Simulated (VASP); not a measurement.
Computed with PBE GGA, VASP's PBE PAW potentials (set 64) (plane waves; VASP).

Input for VASP

**INCAR**
```
GGA=PE
NELM=100   # most electronic steps
NSW=0   # most ionic steps
ALGO=Normal   # blocked Davidson
LMAXMIX=6
EDIFF=1E-5   # SCF stop (eV)
PREC=Normal
ISIF=2   # forces and stress, cell fixed
LREAL=Auto
EDIFFG=-0.03   # ionic stop
NELMIN=4
SYSTEM=Pt, (111) planes slid
LCHARG=.False.
SYMPREC=1E-4
SIGMA=0.1   # width (eV)
ISMEAR=1   # Methfessel-Paxton
IBRION=2
LASPH=.True.   # aspherical one-centre terms
LWAVE=.True.
ENCUT=400
```

File POSCAR:
```
Pt, (111) planes slid
1
    2.7718590000     0.0000000000     0.0000000000
   -1.3859290000     2.4005000000     0.0000000000
   -0.5197230000    -0.3000620000    20.3689170000
Pt
9
Direct
  0.0000250000   0.0000120000   0.0001000000
  0.6944690000   0.3472350000   0.1112110000
  0.3889140000   0.6944570000   0.2223220000
  0.0833580000   0.0416790000   0.3334330000
  0.7778030000   0.3889010000   0.4445440000
  0.4722470000   0.7361240000   0.5556560000
  0.1666920000   0.0833460000   0.6667670000
  0.8611360000   0.4305680000   0.7778780000
  0.5555810000   0.7777900000   0.8889890000
```

### KPOINTS
```
Automatic mesh
0
Gamma
14 14 2
0 0 0
```

POTCAR, in this order: Pt (PBE.64 set). Program: vasp_std.

The run wrote:

**OSZICAR**
```
       N       E                     dE             d eps       ncg     rms          rms(c)
DAV:   1     0.507891145251E+03    0.50789E+03   -0.39374E+04 12520   0.130E+03
DAV:   2    -0.377713941814E+02   -0.54566E+03   -0.51941E+03 13664   0.313E+02
DAV:   3    -0.575269844713E+02   -0.19756E+02   -0.18684E+02 13800   0.556E+01
DAV:   4    -0.578631405873E+02   -0.33616E+00   -0.33383E+00 13574   0.711E+00
DAV:   5    -0.578693399734E+02   -0.61994E-02   -0.61977E-02 13584   0.901E-01    0.391E+01
DAV:   6    -0.550664234289E+02    0.28029E+01   -0.70550E+00 13150   0.133E+01    0.216E+01
DAV:   7    -0.116592420568E+03   -0.61526E+02   -0.13784E+02 19754   0.109E+02    0.740E+01
DAV:   8    -0.611603971613E+02    0.55432E+02   -0.98064E+01 17418   0.396E+01    0.244E+01
DAV:   9    -0.573901749529E+02    0.37702E+01   -0.21646E+01 13430   0.259E+01    0.182E+01
DAV:  10    -0.551219705053E+02    0.22682E+01   -0.12215E+01 13782   0.196E+01    0.110E+01
DAV:  11    -0.546926205624E+02    0.42935E+00   -0.40403E+00 13588   0.106E+01    0.489E+00
DAV:  12    -0.546062145355E+02    0.86406E-01   -0.72585E-01 13618   0.516E+00    0.447E+00
DAV:  13    -0.545047164372E+02    0.10150E+00   -0.29087E-01 13638   0.271E+00    0.146E+00
DAV:  14    -0.545004751895E+02    0.42412E-02   -0.16144E-02 13280   0.761E-01    0.146E+00
DAV:  15    -0.545150284674E+02   -0.14553E-01   -0.51579E-02 13734   0.138E+00    0.171E+00
DAV:  16    -0.545109270149E+02    0.41015E-02   -0.16626E-02 13170   0.759E-01    0.164E+00
DAV:  17    -0.545027054133E+02    0.82216E-02   -0.69900E-03 13824   0.462E-01    0.113E+00
DAV:  18    -0.544974202085E+02    0.52852E-02   -0.68827E-03 13644   0.447E-01    0.561E-01
DAV:  19    -0.544966627976E+02    0.75741E-03   -0.60091E-04 13594   0.121E-01    0.411E-01
DAV:  20    -0.544963013316E+02    0.36147E-03   -0.19340E-04  9962   0.791E-02    0.313E-01
DAV:  21    -0.544958771586E+02    0.42417E-03   -0.64502E-04 13108   0.138E-01    0.953E-02
DAV:  22    -0.544958539329E+02    0.23226E-04   -0.36646E-04 13122   0.103E-01    0.693E-02
DAV:  23    -0.544958388358E+02    0.15097E-04   -0.31438E-05  7432   0.324E-02    0.335E-02
DAV:  24    -0.544958388284E+02    0.73860E-08   -0.13794E-06  6426   0.551E-03
   1 F= -.54495839E+02 E0= -.54495810E+02  d E =-.858196E-04
```

**OUTCAR**
```
------------------------ aborting loop because EDIFF is reached ----------------------------------------
  FORCE on cell =-STRESS in cart. coord.  units (eV):
  Direction    XX          YY          ZZ          XY          YZ          ZX
  --------------------------------------------------------------------------------------
  Total        8.0652809      7.6964502     12.3425145      0.3194165      1.0250511      1.7754426
  in kB       95.3431060     90.9830015    145.9060985      3.7759583     12.1175643     20.9882599
  external PRESSURE =     110.7440687 kB  Pullay stress =       0.0000000 kB
  volume of cell :      135.53
      direct lattice vectors                 reciprocal lattice vectors
     2.771859000  0.000000000  0.000000000     0.360768712  0.208289864  0.012273587
    -1.385929000  2.400500000  0.000000000     0.000000000  0.416579879  0.006136791
    -0.519723000 -0.300062000 20.368917000     0.000000000  0.000000000  0.049094412
 POSITION                                       TOTAL-FORCE (eV/Angst)
 -----------------------------------------------------------------------------------
      0.00000     -0.00000      0.00204         0.737099      0.425564      1.300153
      1.38593      0.80017      2.26525        -0.046535     -0.026867      0.112181
      0.00000      1.60033      4.52846         0.004941      0.002853      0.003609
     -0.00000     -0.00000      6.79167         0.018077      0.010437      0.002995
      1.38593      0.80017      9.05488        -0.000000      0.000000      0.000000
     -0.00000      1.60033     11.31811        -0.018077     -0.010437     -0.002995
      0.00000      0.00000     13.58132        -0.004941     -0.002853     -0.003609
      1.38593      0.80017     15.84453         0.046535      0.026867     -0.112181
      0.00000      1.60033     18.10774        -0.737099     -0.425564     -1.300153
 -----------------------------------------------------------------------------------
    total drift:                                0.000901      0.001021      0.001508
  FREE ENERGIE OF THE ION-ELECTRON SYSTEM (eV)
  ---------------------------------------------------
  free  energy   TOTEN  =       -54.4958388284 eV

  energy  without entropy=      -54.4957530088  energy(sigma->0) =      -54.49581022
```
(Selected blocks of OUTCAR.)

The cell is a supercell, built from Pt (fcc). VASP warned that the highest band is occupied, so more bands are needed.
